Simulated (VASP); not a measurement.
A 71-atom supercell of AlN (wurtzite) holds Zr on the Al site with a neighbouring N vacancy in charge state -1. It is relaxed twice with PBE, with the total moment held at 1 and at 3 μB, and each energy is then computed with HSE06 at the fixed PBE geometry. Calculation: HSE06 screened hybrid, VASP's PBE PAW potentials (set 64) (plane waves; VASP). Run with PREC = Normal, LREAL = Auto, ISYM = 0, NELECT = 293.0, EDIFF = 1E-5, 400 eV cut-off, 1×1×1 Γ-centred mesh, Gaussian smearing of 0.050 eV, potentials Al N Zr_sv.

The cell is charged, with a uniform compensating background. The supercell is sampled at Γ alone, which is coarse: total energies, pressure and levels can be off, energies of defects by several tenths of an eV.

Question: Which spin state lies lower, and by how much?

Answer: The state with 1 μB lies lower, by 0.98 eV.

The cell is a supercell with a defect, built from AlN (wurtzite). The cell's shape and the atomic positions come from PBE relaxations.
